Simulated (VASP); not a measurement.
# YHg (Pm-3m) in VASP: further runs

The runs below take YHg through single point, with r2SCAN.

All numbers are computed with VASP 6.6.1; they aren't measurements. Logs are shortened: lines on timing, memory, paths and dates and some standing lists are left out, and cuts for length are marked.

### 1 The cell of the first run

It takes space group Pm-3m (No. 221, cubic). Conventional cell: a = 3.689 Å, b = 3.689 Å, c = 3.689 Å, α = 90.00°, β = 90.00°, γ = 90.00°. Y (site symmetry m-3m) has 8 Hg at 3.19 Å and 6 Y at 3.69 Å within 4.2 Å. Within 4.2 Å of Hg (site symmetry m-3m) lie 8 Y at 3.19 Å and 6 Hg at 3.69 Å.

### 2 Single point, r2SCAN

Input file POSCAR:

```
YHg
1.0
    3.6892190000      0.0000000000      0.0000000000
    0.0000000000      3.6892190000      0.0000000000
    0.0000000000      0.0000000000      3.6892190000
Y Hg
1 1
Direct
    0.0000000000      0.0000000000      0.0000000000
    0.5000000000      0.5000000000      0.5000000000
```

Input file INCAR.step1:

```
  PREC = Accurate
  ENCUT = 550
  ISMEAR = -1
  SIGMA = 0.1
  LREAL = F
  LASPH = T
  NELM = 120
  NBANDS = 18
  GGA = PE
  ALGO = Normal
  EDIFF = 1E-5
  LWAVE = T
  LCHARG = F
  GGA_COMPAT = F
```

Input file INCAR.step2:

```
  PREC = Accurate
  ENCUT = 550
  EDIFF = 1E-6
  ISMEAR = -1
  SIGMA = 0.1
  LREAL = F
  LASPH = T
  NELM = 120
  ALGO = Normal
  ISIF = 2
  LWAVE = F
  LCHARG = F
  METAGGA = R2SCAN
  LMIXTAU = T
  NBANDS = 18
  ISTART = 1
  GGA_COMPAT = F
```

Input file KPOINTS:

```
regular mesh
0
Gamma
  5 5 5
```

Potentials or basis: VASP PAW PBE potentials, release 64 (Y_sv, Hg).

Launch:

```
cat potpaw_PBE.64/Y_sv/POTCAR potpaw_PBE.64/Hg/POTCAR > POTCAR
cp INCAR.step1 INCAR
mpirun -np 1 vasp_std > vasp.out
cp INCAR.step2 INCAR
mpirun -np 1 vasp_std > vasp.out
```

OUTCAR:

```text
PREC = Accurate
   ENCUT = 550
   EDIFF = 1E-6
   ISMEAR = -1
   LREAL = F
   LASPH = T
   NELM = 120
   ISIF = 2
   METAGGA = R2SCAN
   ISTART = 1

 ion  position               nearest neighbor table
   1  0.000  0.000  0.000-   2 3.19   2 3.19   2 3.19   2 3.19   2 3.19   2 3.19   2 3.19   2 3.19

   2  0.500  0.500  0.500-   1 3.19   1 3.19   1 3.19   1 3.19   1 3.19   1 3.19   1 3.19   1 3.19

  LATTYP: Found a simple cubic cell.
 ALAT       =     3.6892190000

  Lattice vectors:

 A1 = (   3.6892190000,   0.0000000000,   0.0000000000)
 A2 = (   0.0000000000,   3.6892190000,   0.0000000000)
 A3 = (   0.0000000000,   0.0000000000,   3.6892190000)

Analysis of symmetry for initial positions (statically):
=====================================================================
 Subroutine PRICEL returns:
 Original cell was already a primitive cell.

 Routine SETGRP: Setting up the symmetry group for a
 simple cubic supercell.

 Subroutine GETGRP returns: Found 48 space group operations
 (whereof 48 operations were pure point group operations)
 out of a pool of 48 trial point group operations.

The static configuration has the point symmetry O_h .

Analysis of symmetry for dynamics (positions and initial velocities):
=====================================================================
 Subroutine PRICEL returns:
 Original cell was already a primitive cell.

 Routine SETGRP: Setting up the symmetry group for a
 simple cubic supercell.

 Subroutine GETGRP returns: Found 48 space group operations
 (whereof 48 operations were pure point group operations)
 out of a pool of 48 trial point group operations.

The dynamic configuration has the point symmetry O_h .

 Subroutine INISYM returns: Found 48 space group operations
 (whereof 48 operations are pure point group operations),
 and found     1 'primitive' translations

----------------------------------------------------------------------------------------

                                     Primitive cell

  volume of cell :      50.2115

  direct lattice vectors                    reciprocal lattice vectors
     3.689219000  0.000000000  0.000000000     0.271060081  0.000000000  0.000000000
     0.000000000  3.689219000  0.000000000     0.000000000  0.271060081  0.000000000
     0.000000000  0.000000000  3.689219000     0.000000000  0.000000000  0.271060081

  length of vectors
     3.689219000  3.689219000  3.689219000     0.271060081  0.271060081  0.271060081

  position of ions in fractional coordinates (direct lattice)
     0.000000000  0.000000000  0.000000000
     0.500000000  0.500000000  0.500000000

  ion indices of the primitive-cell ions
   primitive index   ion index
                 1           1
                 2           2

----------------------------------------------------------------------------------------

 KPOINTS: regular mesh

Automatic generation of k-mesh.
 Grid dimensions read from file:
 generate k-points for:    5    5    5

 Generating k-lattice:

  Cartesian coordinates                     Fractional coordinates (reciprocal lattice)
     0.054212016  0.000000000  0.000000000     0.200000000  0.000000000  0.000000000
     0.000000000  0.054212016  0.000000000     0.000000000  0.200000000  0.000000000
     0.000000000  0.000000000  0.054212016     0.000000000  0.000000000  0.200000000

  Length of vectors
     0.054212016  0.054212016  0.054212016

  Shift w.r.t. Gamma in fractional coordinates (k-lattice)
     0.000000000  0.000000000  0.000000000

 Subroutine IBZKPT returns following result:
 ===========================================

 Found     10 irreducible k-points:

 Following reciprocal coordinates:
            Coordinates               Weight
  0.000000  0.000000  0.000000      1.000000
  0.200000  0.000000  0.000000      6.000000
  0.400000  0.000000  0.000000      6.000000
  0.200000  0.200000  0.000000     12.000000
  0.400000  0.200000  0.000000     24.000000
  0.400000  0.400000  0.000000     12.000000
  0.200000  0.200000  0.200000      8.000000
  0.400000  0.200000  0.200000     24.000000
  0.400000  0.400000  0.200000     24.000000
  0.400000  0.400000  0.400000      8.000000
   k-points           NKPTS =     10   k-points in BZ     NKDIM =     10   number of bands    NBANDS=     18
   number of dos      NEDOS =    301   number of ions     NIONS =      2
   total plane-waves  NPLWV =  21952
   dimension x,y,z NGX =    28 NGY =   28 NGZ =   28
   dimension x,y,z NGXF=    56 NGYF=   56 NGZF=   56
   ions per type =               1   1
   NGX,Y,Z   is equivalent  to a cutoff of  12.62, 12.62, 12.62 a.u.
   NGXF,Y,Z  is equivalent  to a cutoff of  25.24, 25.24, 25.24 a.u.
 SYSTEM =  unknown system
   PREC   = accura    normal or accurate (medium, high low for compatibility)
   ISTART =      1    job   : 0-new  1-cont  2-samecut
   ICHARG =      0    charge: 1-file 2-atom 10-const
   ISPIN  =      1    spin polarized calculation?
   LNONCOLLINEAR =      F non collinear calculations
   LSORBIT =      F    spin-orbit coupling
   LASPH  =      T    aspherical Exc in radial PAW
   ENCUT  =  550.0 eV  40.42 Ry    6.36 a.u.   7.05  7.05  7.05*2*pi/ulx,y,z
   NELM   =    120;   NELMIN=  2; NELMDL=  0     # of ELM steps
   EDIFF  = 0.1E-05   stopping-criterion for ELM
   LREAL  =      F    real-space projection
   EDIFFG = 0.1E-04   stopping-criterion for IOM
   NSW    =      0    number of steps for IOM
   IBRION =     -1    ionic relax: 0-MD 1-quasi-New 2-CG
   NFREE  =      0    steps in history (QN), initial steepest desc. (CG)
   ISIF   =      2    stress and relaxation
   ISYM   =      2    0-nonsym 1-usesym 2-fastsym
   POTIM  = 0.5000    time-step for ionic-motion
   TEBEG  =    0.0;   TEEND  =   0.0 temperature during run
   PSTRESS=    0.0 pullay stress
   NELECT =      23.0000    total number of electrons
   NUPDOWN=      -1.0000    fix difference up-down
   EMIN   =  10.00;   EMAX   =-10.00  energy-range for DOS
   EFERMI =   0.00;   METHOD = LEGACY
   ISMEAR =    -1;   SIGMA  =   0.10  broadening in eV -4-tet -1-fermi 0-gaus
   EFERMI_NEDOS =   21; number of points for ismear=-14 and -15
   IALGO  =     38    algorithm
   IMIX   =      4    mixing-type and parameters
     AMIX     =   0.40;   BMIX     =  1.00
     AMIX_MAG =   1.60;   BMIX_MAG =  1.00
  volume/ion in A,a.u.               =      25.11       169.42
  Fermi-wavevector in a.u.,A,eV,Ry     =   1.261972  2.384781 21.668271  1.592573
  Thomas-Fermi vector in A             =   2.395404
   LORBIT       =      0    0 simple, 1 ext, 2 COOP (PROOUT), +10 PAW based schemes
   METAGGA = R2SCAN    functional components
   LHFCALC =     F    Hartree Fock is set to
   AEXX    =    0.0000 exact exchange contribution
   IVDW    =     0    specifies the selected vdW correction
   LEPSILON=     F    determine dielectric tensor
   LRPA    =     F    only Hartree local field effects (RPA)
 non-spin polarized calculation
  energy-cutoff  :      550.00
  volume of cell :       50.21
 maximum number of plane-waves:      1480
   NGX = 15   NGY = 15   NGZ = 15

 number of electron      23.0000004 magnetization

 Free energy of the ion-electron system (eV)
  ---------------------------------------------------
  ext. energy  EPLUGINS =         0.00000000
  ---------------------------------------------------
  free energy    TOTEN  =       -70.82028228 eV

  energy without entropy =      -70.74330426  energy(sigma->0) =      -70.78179327

 E-fermi :   4.1196     XC(G=0): -11.3491

 val. band max:        4.0891075442   @ k =   0.4000   0.2000   0.2000
 cond. band min:       4.1312355580   @ k =   0.2000   0.2000   0.0000
 fundamental gap:      0.0421280138
 Fermi energy:         4.1196402352

 k-point     1 :       0.0000    0.0000    0.0000
  band No.  band energies     occupation
      1     -40.7162      2.00000
      2     -19.9411      2.00000
      3     -19.9411      2.00000
      4     -19.9411      2.00000
      5      -4.3991      2.00000
      6      -4.2027      2.00000
[... 10 lines left out ...]
     17       8.5949      0.00000
     18       8.5949      0.00000

 k-point     2 :       0.2000    0.0000    0.0000
  band No.  band energies     occupation
      1     -40.7104      2.00000
      2     -20.0329      2.00000
      3     -19.9350      2.00000
      4     -19.9350      2.00000
      5      -4.1498      2.00000
      6      -4.0923      2.00000
[... 10 lines left out ...]
     17      10.8832      0.00000
     18      10.8832      0.00000

 k-point     3 :       0.4000    0.0000    0.0000
  band No.  band energies     occupation
      1     -40.7010      2.00000
      2     -20.1774      2.00000
      3     -19.9250      2.00000
      4     -19.9250      2.00000
      5      -4.0616      2.00000
      6      -3.8575      2.00000
[... 10 lines left out ...]
     17      13.5843      0.00000
     18      13.6887      0.00000

 k-point     4 :       0.2000    0.2000    0.0000
  band No.  band energies     occupation
      1     -40.7048      2.00000
      2     -20.0302      2.00000
      3     -20.0155      2.00000
      4     -19.9277      2.00000
      5      -4.0895      2.00000
      6      -3.8798      2.00000
[... 10 lines left out ...]
     17       9.4642      0.00000
     18      11.8973      0.00000

 k-point     5 :       0.4000    0.2000    0.0000
  band No.  band energies     occupation
      1     -40.6957      2.00000
      2     -20.1616      2.00000
      3     -20.0065      2.00000
      4     -19.9159      2.00000
      5      -4.0257      2.00000
      6      -3.8931      2.00000
[... 10 lines left out ...]
     17      10.8264      0.00000
     18      13.1196      0.00000

 k-point     6 :       0.4000    0.4000    0.0000
  band No.  band energies     occupation
      1     -40.6870      2.00000
      2     -20.1384      2.00000
      3     -20.1330      2.00000
      4     -19.9012      2.00000
      5      -4.1368      2.00000
      6      -4.0560      2.00000
[... 10 lines left out ...]
     17       9.9179      0.00000
     18      11.4157      0.00000

 k-point     7 :       0.2000    0.2000    0.2000
  band No.  band energies     occupation
      1     -40.6993      2.00000
      2     -20.0225      2.00000
      3     -20.0086      2.00000
      4     -20.0086      2.00000
      5      -3.8556      2.00000
      6      -3.8556      2.00000
[... 10 lines left out ...]
     17      10.5739      0.00000
     18      10.5739      0.00000

 k-point     8 :       0.4000    0.2000    0.2000
  band No.  band energies     occupation
      1     -40.6903      2.00000
      2     -20.1485      2.00000
      3     -19.9979      2.00000
      4     -19.9975      2.00000
      5      -3.9431      2.00000
      6      -3.8163      2.00000
[... 10 lines left out ...]
     17       9.8247      0.00000
     18      12.5690      0.00000

 k-point     9 :       0.4000    0.4000    0.2000
  band No.  band energies     occupation
      1     -40.6816      2.00000
      2     -20.1288      2.00000
      3     -20.1254      2.00000
      4     -19.9833      2.00000
      5      -4.0666      2.00000
      6      -3.8591      2.00000
[... 10 lines left out ...]
     17       9.5718      0.00000
     18      11.5811      0.00000

 k-point    10 :       0.4000    0.4000    0.4000
  band No.  band energies     occupation
      1     -40.6729      2.00000
      2     -20.1133      2.00000
      3     -20.1131      2.00000
      4     -20.1131      2.00000
      5      -3.9839      2.00000
      6      -3.9121      2.00000
[... 10 lines left out ...]
     17      10.9097      0.00000
     18      10.9097      0.00000

------------------------ aborting loop because EDIFF is reached ----------------------------------------

  FORCE on cell =-STRESS in cart. coord.  units (eV):
  Direction    XX          YY          ZZ          XY          YZ          ZX
  --------------------------------------------------------------------------------------
  -------------------------------------------------------------------------------------
  Total        0.3013676      0.3013676      0.3013676     -0.0000000     -0.0000000      0.0000000
  in kB        9.6162067      9.6162067      9.6162067     -0.0000000     -0.0000000      0.0000000
  external PRESSURE =       9.6162067 kB  Pullay stress =       0.0000000 kB

 VOLUME and BASIS-vectors are now :
 -----------------------------------------------------------------------------
  energy-cutoff  :      550.00
  volume of cell :       50.21
      direct lattice vectors                 reciprocal lattice vectors
     3.689219000  0.000000000  0.000000000     0.271060081  0.000000000  0.000000000
     0.000000000  3.689219000  0.000000000     0.000000000  0.271060081  0.000000000
     0.000000000  0.000000000  3.689219000     0.000000000  0.000000000  0.271060081

 POSITION                                       TOTAL-FORCE (eV/Angst)
 -----------------------------------------------------------------------------------
      0.00000      0.00000      0.00000         0.000000      0.000000      0.000000
      1.84461      1.84461      1.84461         0.000000      0.000000      0.000000
 -----------------------------------------------------------------------------------
    total drift:                                0.000000      0.000000      0.000000

  FREE ENERGIE OF THE ION-ELECTRON SYSTEM (eV)
  ---------------------------------------------------
  free  energy   TOTEN  =       -70.8202822797 eV

  energy  without entropy=      -70.7433042571  energy(sigma->0) =      -70.78179327
```

It took 56 s on 1 thread of AMD EPYC 7R43 (Zen 3), shared host; peak memory 0.15 GiB.

What came out:

| Property | Result |
| --- | --- |
| Free energy | -70.8203 eV |
| Pressure | 1.0 GPa |
| Band gap on the k mesh | zero (an odd number of electrons rules out a gap without spin polarisation) |

Caveat: the PAW data sets were made with another functional, which shifts forces and pressure a little; spin-orbit coupling is left out, which moves the levels of the heavy elements.

(Continued in part 2 of 2.)

The gap in the log of VASP goes by the Fermi energy; the results here count the filled bands.